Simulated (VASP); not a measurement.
# Gap, carriers and strain in SiGe2, part 2 of 3

Aim: the gap of SiGe2, the masses at its band edges and their response to strain. The cell is generated by rule, not measured, and may not be a known phase.

VASP 6.6.1, plane waves and PAW; the level of theory is named at each step.

So far. Step 3 (Bands on a dense mesh): At 35.8 GPa the cell is away from the equilibrium volume of this level: left free, it would expand.

The structure was built from a prototype and need not be the compound's stable phase.

## (4) Bands with spin-orbit coupling

This step: PBEsol, spin-orbit coupling; plane waves and PAW (Si, Ge_d); invented cell (VASP 6.6.1).

Spin-orbit coupling can split and shift the band edges, more so for heavy elements, so the bands are solved again with spinors.

The input, INCAR:

```
SYSTEM = SiGe2
PREC = Accurate
ENCUT = 410
EDIFF = 1E-06
NELM = 100
ISMEAR = 0
SIGMA = 0.02
LREAL = .FALSE.
ALGO = Normal
GGA = PS
LNONCOLLINEAR = .TRUE.
MAGMOM = 0 0 0 0 0 0 0 0 0
NBANDS = 44
GGA_COMPAT = .FALSE.
LASPH = .TRUE.
LSORBIT = .TRUE.
LORBIT = 11
LWAVE = .FALSE.
LCHARG = .FALSE.
KPAR = 4
ISIF = 2
```

The input, POSCAR:

```
SiGe2
1.0
    0.0000000000      2.7830600000      2.7830600000
    2.7830600000      0.0000000000      2.7830600000
    2.7830600000      2.7830600000      0.0000000000
Si Ge
1 2
Direct
    0.0000000000      0.0000000000      0.0000000000
    0.2500000000      0.2500000000      0.2500000000
    0.7500000000      0.7500000000      0.7500000000
```

The input, KPOINTS:

```
Automatic mesh
0
Gamma
8 8 8
0 0 0
```

The input, KPOINTS_OPT:

```
Line mode
16
Line-mode
Reciprocal
  0.00000000   0.00000000   0.00000000 GAMMA
  0.50000000   0.00000000   0.50000000 X

  0.50000000   0.00000000   0.50000000 X
  0.50000000   0.25000000   0.75000000 W

  0.50000000   0.25000000   0.75000000 W
  0.37500000   0.37500000   0.75000000 K

  0.37500000   0.37500000   0.75000000 K
  0.00000000   0.00000000   0.00000000 GAMMA

  0.00000000   0.00000000   0.00000000 GAMMA
  0.50000000   0.50000000   0.50000000 L

  0.50000000   0.50000000   0.50000000 L
  0.62500000   0.25000000   0.62500000 U

  0.62500000   0.25000000   0.62500000 U
  0.50000000   0.25000000   0.75000000 W

  0.50000000   0.25000000   0.75000000 W
  0.50000000   0.50000000   0.50000000 L

  0.50000000   0.50000000   0.50000000 L
  0.37500000   0.37500000   0.75000000 K

  0.62500000   0.25000000   0.62500000 U
  0.50000000   0.00000000   0.50000000 X
```

The projector-augmented-wave data sets are Si and Ge_d (PBE family, release 64).

Started as:

```console
> mpirun -np 4 vasp_ncl
```

What it wrote:

```text
[... set-up lines as in an earlier step ...]
 entering main loop
       N       E                     dE             d eps       ncg     rms          rms(c)
DAV:   1     0.268947586949E+03    0.26895E+03   -0.12339E+04  3196   0.353E+03
DAV:   2     0.353036719528E+02   -0.23364E+03   -0.22089E+03  2552   0.723E+02
DAV:   3    -0.111364152591E+02   -0.46440E+02   -0.44722E+02  2816   0.186E+02
DAV:   4    -0.136612309168E+02   -0.25248E+01   -0.24907E+01  3032   0.513E+01
DAV:   5    -0.137170769246E+02   -0.55846E-01   -0.55717E-01  3024   0.787E+00    0.566E+00
DAV:   6    -0.135126436478E+02    0.20443E+00   -0.14493E-01  3464   0.501E+00    0.316E+00
DAV:   7    -0.134392303222E+02    0.73413E-01   -0.92191E-02  3720   0.258E+00    0.533E-01
DAV:   8    -0.134359785448E+02    0.32518E-02   -0.11786E-02  3172   0.157E+00    0.323E-01
DAV:   9    -0.134359619615E+02    0.16583E-04   -0.68435E-04  3072   0.199E-01    0.901E-02
DAV:  10    -0.134359476599E+02    0.14302E-04   -0.17412E-04  3328   0.287E-01    0.320E-02
DAV:  11    -0.134359472887E+02    0.37121E-06   -0.12918E-05  3404   0.541E-02    0.567E-03
DAV:  12    -0.134359472070E+02    0.81746E-07   -0.46205E-06  3108   0.417E-02
   1 F= -.13435947E+02 E0= -.13435820E+02  d E =-.254798E-03  mag=     0.0000    -0.0000    -0.0000
 Start KPOINTS_OPT (optional k-point list driver)
k-point batch [1-29\160]
       N       E                     dE             ncg
DAV:   1     0.916487403336E+03   -0.19355E+05     3268
DAV:   2    -0.600552220043E+04   -0.69220E+04     2552
DAV:   3    -0.734450705478E+04   -0.13390E+04     2756
DAV:   4    -0.741572167464E+04   -0.71215E+02     3156
DAV:   5    -0.741736155512E+04   -0.16399E+01     3112
DAV:   6    -0.741741266771E+04   -0.51113E-01     3168
DAV:   7    -0.741741481937E+04   -0.21517E-02     3188
DAV:   8    -0.741741491967E+04   -0.10030E-03     3216
DAV:   9    -0.741741492526E+04   -0.55859E-05     2868
DAV:  10    -0.741741492554E+04   -0.28194E-06     2064
[...]
k-point batch [146-160\160]
       N       E                     dE             ncg
DAV:   1     0.138152319908E+05   -0.14971E+05     1656
DAV:   2     0.102669683003E+05   -0.35483E+04     1320
DAV:   3     0.959816143221E+04   -0.66881E+03     1492
DAV:   4     0.956639077107E+04   -0.31771E+02     1624
DAV:   5     0.956571706544E+04   -0.67371E+00     1576
DAV:   6     0.956569606837E+04   -0.20997E-01     1576
DAV:   7     0.956569506689E+04   -0.10015E-02     1648
DAV:   8     0.956569501510E+04   -0.51787E-04     1584
DAV:   9     0.956569501208E+04   -0.30200E-05     1568
DAV:  10     0.956569501193E+04   -0.15511E-06     1024
```

Run time: 90 s. Hardware: 4 MPI ranks of AMD EPYC 9R45, shared host; peak memory 1.1 GiB; 5.9 min of CPU time.

Parts of OUTCAR (step 4):

```text
The static configuration has the point symmetry O_h .

 Found     29 irreducible k-points:

   k-points           NKPTS =     29   k-points in BZ     NKDIM =     29   number of bands    NBANDS=     44

   NELECT =      32.0000    total number of electrons

 E-fermi :   9.9947

 k-point     1 :       0.0000    0.0000    0.0000
  band No.  band energies     occupation
    ...
     32       8.4924      1.00000
     33       8.5684      1.00000
     34       8.5684      1.00000
     35       8.5684      1.00000
     36       8.5684      1.00000
     37      11.1680      0.00000
     38      11.1680      0.00000
     39      14.4372      0.00000
     40      14.4372      0.00000
     41      14.6582      0.00000
    ...

 k-point     2 :       0.1250    0.0000    0.0000
  band No.  band energies     occupation
    ...
     32       8.9563      1.00000
     33       9.0542      1.00000
     34       9.0542      1.00000
     35       9.8860      1.00000
     36       9.8860      1.00000
     37      12.5569      0.00000
     38      12.5569      0.00000
     39      13.4075      0.00000
     40      13.4075      0.00000
     41      13.4804      0.00000
    ...

  Total        9.6653756      9.6653756      9.6653756     -0.0000000      0.0000000     -0.0000000
  in kB      359.1961025    359.1961025    359.1961025     -0.0000000      0.0000000     -0.0000000
  external PRESSURE =     359.1961025 kB  Pullay stress =       0.0000000 kB

 POSITION                                       TOTAL-FORCE (eV/Angst)
 -----------------------------------------------------------------------------------
      0.00000      0.00000      0.00000        -0.000000     -0.000000     -0.000000
      1.39153      1.39153      1.39153         0.000000      0.000000     -0.000000
      4.17459      4.17459      4.17459        -0.000000      0.000000      0.000000
 -----------------------------------------------------------------------------------
    total drift:                                0.000000      0.000000      0.000000

  FREE ENERGIE OF THE ION-ELECTRON SYSTEM (eV)
  ---------------------------------------------------
  free  energy   TOTEN  =       -13.4359472070 eV

  energy  without entropy=      -13.4356924090  energy(sigma->0) =      -13.43581981

 Spin-Orbit-Coupling matrix elements
 Ion:    1  E_soc:     -0.0003572
 Ion:    2  E_soc:     -0.0174013
 Ion:    3  E_soc:     -0.0174013

 total charge
# of ion       s       p       d       tot
------------------------------------------
    1        0.801   0.909   0.000   1.710
    2        1.216   1.244  10.127  12.586
    3        1.216   1.244  10.127  12.586
--------------------------------------------------
tot          3.233   3.396  20.253  26.882

 magnetization (x)
# of ion       s       p       d       tot
------------------------------------------
    1        0.000   0.000   0.000   0.000
    2       -0.000   0.000   0.000  -0.000
    3        0.000   0.000   0.000   0.000
--------------------------------------------------
tot         -0.000   0.000   0.000   0.000

 magnetization (y)
# of ion       s       p       d       tot
------------------------------------------
    1       -0.000   0.000   0.000   0.000
    2        0.000   0.000   0.000   0.000
    3       -0.000   0.000   0.000  -0.000
--------------------------------------------------
tot         -0.000   0.000   0.000   0.000

 magnetization (z)
# of ion       s       p       d       tot
------------------------------------------
    1       -0.000   0.000   0.000  -0.000
    2        0.000   0.000   0.000   0.000
    3        0.000   0.000   0.000   0.000
--------------------------------------------------
tot          0.000   0.000   0.000   0.000

[... 7 parts as in an earlier step ...]

[... 5 further parts left out ...]
```

LASPH is switched on together with spin-orbit coupling, so the change from the scalar run holds both.

This step gave:

| Item | Value |
| --- | --- |
| bands | 44 |
| irreducible k-points | 29 |
| free energy (TOTEN) | -13.44 eV |
| energy at zero smearing | -13.44 eV |
| Fermi energy | 9.995 eV |
| pressure | 35.92 GPa |

The spin moment in the PAW sphere vanishes on all atoms.

On-site spin-orbit energy by atom:

```csv
atom,on-site spin-orbit energy (eV)
Si1,-0.0004
Ge2,-0.0174
Ge3,-0.0174
```

Electronic bands along the path, in eV, zero at the Fermi level; # counts the bands kept:

```
          point     #7     #8     #9    #10    #11    #12    #13    #14
              Γ  -2.45  -2.45  -1.50  -1.50  -1.43  -1.43  -1.43  -1.43
0.53 of the way  -5.33  -5.33  -0.70  -0.70   2.34   2.34   2.41   2.41
              X  -6.34  -6.34  -2.02  -2.02   5.16   5.16   5.37   5.37
0.47 of the way  -4.36  -4.36  -0.91  -0.91   2.83   2.83   5.43   5.43
              W  -0.99  -0.99  -0.98  -0.98   1.91   1.91   1.99   1.99
0.53 of the way  -3.07  -3.07   0.89   0.89   0.98   0.98   3.77   3.77
              K  -4.49  -4.49   0.67   0.67   2.72   2.72   2.94   2.94
0.53 of the way  -1.76  -1.76  -1.26  -1.26  -0.95  -0.95   2.38   2.38
              Γ  -2.45  -2.45  -1.50  -1.50  -1.43  -1.43  -1.43  -1.43
0.47 of the way  -2.94  -2.94  -0.87  -0.87  -0.74  -0.74   0.85   0.85
              L  -3.53  -3.53  -1.56  -1.56  -1.43  -1.43   0.79   0.79
0.47 of the way  -3.23  -3.23  -0.14  -0.14   0.15   0.15   3.47   3.47
              U  -4.49  -4.49   0.67   0.67   2.72   2.72   2.94   2.94
0.53 of the way  -2.80  -2.80   0.71   0.71   0.98   0.98   3.52   3.52
              W  -0.99  -0.99  -0.98  -0.98   1.91   1.91   1.99   1.99
0.53 of the way  -1.88  -1.88  -1.65  -1.65   1.51   1.51   3.87   3.87
              L  -3.53  -3.53  -1.56  -1.56  -1.43  -1.43   0.79   0.79
0.47 of the way  -3.23  -3.23  -0.14  -0.14   0.15   0.15   3.47   3.47
              K  -4.49  -4.49   0.67   0.67   2.72   2.72   2.94   2.94
      jump to U  -4.49  -4.49   0.67   0.67   2.72   2.72   2.94   2.94
0.47 of the way  -5.34  -5.34  -1.20  -1.20   4.15   4.15   4.39   4.39
              X  -6.34  -6.34  -2.02  -2.02   5.16   5.16   5.37   5.37
```

Of the projections kept (Si, Ge), the largest for each band there; the rest of the weight can lie on other orbitals:

| point | #7 | #8 | #9 | #10 | #11 | #12 | #13 | #14 |
| --- | --- | --- | --- | --- | --- | --- | --- | --- |
| Γ | Ge 1.00 | Ge 1.00 | Si 0.60 | Si 0.60 | Si 0.60 | Si 0.60 | Si 0.60 | Si 0.60 |
| X | Ge 0.70 | Ge 0.70 | Ge 0.59 | Ge 0.59 | Ge 1.00 | Ge 1.00 | Ge 1.00 | Ge 1.00 |
| W | Ge 0.87 | Ge 0.87 | Ge 0.87 | Ge 0.87 | Ge 0.65 | Ge 0.65 | Si 0.53 | Si 0.53 |
| K | Ge 0.88 | Ge 0.88 | Ge 0.64 | Ge 0.64 | Ge 0.81 | Ge 0.81 | Ge 0.98 | Ge 0.98 |
| Γ | Ge 1.00 | Ge 1.00 | Si 0.60 | Si 0.60 | Si 0.60 | Si 0.60 | Si 0.60 | Si 0.60 |
| L | Ge 0.65 | Ge 0.65 | Ge 1.00 | Ge 1.00 | Ge 1.00 | Ge 1.00 | Ge 0.98 | Ge 0.98 |

## (5) Orbitals for bands with HSE06, ENCUT 410

This step: PBE; plane waves and PAW (Si, Ge_d); invented cell (VASP 6.6.1).

The hybrid starts from PBE orbitals, which saves many expensive cycles.

The input, INCAR:

```
SYSTEM = SiGe2
PREC = Accurate
ENCUT = 410
EDIFF = 1E-05
NELM = 100
ISMEAR = 0
SIGMA = 0.02
LREAL = .FALSE.
ALGO = Normal
GGA = PE
NBANDS = 22
LORBIT = 11
LWAVE = .TRUE.
LCHARG = .FALSE.
KPAR = 4
```

POSCAR is that of step 4.

The input, KPOINTS:

```
Automatic mesh
0
Gamma
4 4 4
0 0 0
```

Started as:

```console
> mpirun -np 4 vasp_std
```

What it wrote:

```text
[banner, memory and clock lines left out]
running    4 mpi-ranks, on    1 nodes
 distrk:  each k-point on    1 cores,    4 groups
 distr:  one band on    1 cores,    1 groups

 POSCAR found type information on POSCAR SiGe
 POSCAR found :  2 types and       3 ions
 LDA part: xc-table for (Slater+PW92), standard interpolation
 POSCAR, INCAR and KPOINTS ok, starting setup
 FFT: planning ... GRIDC
 FFT: planning ... GRID_SOFT
 FFT: planning ... GRID
 WAVECAR not read
 entering main loop
       N       E                     dE             d eps       ncg     rms          rms(c)
DAV:   1     0.187927451547E+03    0.18793E+03   -0.13065E+04   436   0.345E+03
DAV:   2     0.122870266698E+02   -0.17564E+03   -0.16754E+03   358   0.559E+02
DAV:   3    -0.111841575151E+02   -0.23471E+02   -0.22871E+02   412   0.128E+02
DAV:   4    -0.117957191323E+02   -0.61156E+00   -0.61044E+00   394   0.240E+01
DAV:   5    -0.118079744512E+02   -0.12255E-01   -0.12253E-01   424   0.357E+00    0.553E+00
DAV:   6    -0.116408108691E+02    0.16716E+00   -0.11161E-01   456   0.354E+00    0.323E+00
DAV:   7    -0.115762105797E+02    0.64600E-01   -0.78913E-02   516   0.206E+00    0.442E-01
DAV:   8    -0.115737772408E+02    0.24333E-02   -0.80473E-03   456   0.110E+00    0.129E-01
DAV:   9    -0.115738750267E+02   -0.97786E-04   -0.64509E-04   406   0.159E-01    0.922E-02
DAV:  10    -0.115738685701E+02    0.64565E-05   -0.51302E-05   488   0.119E-01
   1 F= -.11573869E+02 E0= -.11573206E+02  d E =-.132503E-02
 writing wavefunctions
```

Run time: 2 s. Hardware: 4 MPI ranks; peak memory 0.52 GiB.

Parts of OUTCAR (step 5):

```text
   k-points           NKPTS =      8   k-points in BZ     NKDIM =      8   number of bands    NBANDS=     22

   NELECT =      32.0000    total number of electrons

 E-fermi :  10.2883

 k-point     1 :       0.0000    0.0000    0.0000
  band No.  band energies     occupation
    ...
     14       7.6299      2.00000
     15       7.6299      2.00000
     16       8.6399      2.00000
     17       8.6399      2.00000
     18       8.6399      2.00000
     19      11.2803      0.00000
     20      14.7739      0.00000
     21      14.7740      0.00000
     22      14.7740      0.00000

  Total       10.7379403     10.7379403     10.7379403     -0.0000000      0.0000000      0.0000000
  in kB      399.0560189    399.0560189    399.0560189     -0.0000000      0.0000000      0.0000000
  external PRESSURE =     399.0560189 kB  Pullay stress =       0.0000000 kB

 POSITION                                       TOTAL-FORCE (eV/Angst)
 -----------------------------------------------------------------------------------
      0.00000      0.00000      0.00000         0.000000      0.000000      0.000000
      1.39153      1.39153      1.39153        -0.000000     -0.000000     -0.000000
      4.17459      4.17459      4.17459         0.000000      0.000000      0.000000
 -----------------------------------------------------------------------------------
    total drift:                                0.000000      0.000000      0.000000

  FREE ENERGIE OF THE ION-ELECTRON SYSTEM (eV)
  ---------------------------------------------------
  free  energy   TOTEN  =       -11.5738685701 eV

  energy  without entropy=      -11.5725435354  energy(sigma->0) =      -11.57320605

[... 6 parts as in an earlier step ...]

[... 10 further parts left out ...]
```

The k-mesh is coarse for a metal.

This step gave:

| Property | Result |
| --- | --- |
| SCF cycles | 10 |
| bands | 22 |
| irreducible k-points | 8 |
| free energy (TOTEN) | -11.57 eV |
| energy at zero smearing | -11.57 eV |
| Fermi energy | 10.29 eV |
| pressure | 39.91 GPa |

The run ends at a pressure of 39.91 GPa.

(Continued in part 3 of 3.)

[Lines on the potential files, build, host, timing and source positions are cut from VASP's logs without a mark.]

[Logs are printed without paths, hosts, clocks, repeated set-up lines and the standing remarks that a program may print on its own settings, such as how far it seeks lower states.]

[Hosts, paths, dates, database ids (printed as entryN), source tags and the programs' standing remarks are cut or masked in the printed files.]

[In band tables of VASP the shares of atoms and orbitals are scaled to a sum of 1 inside the atoms' spheres.]
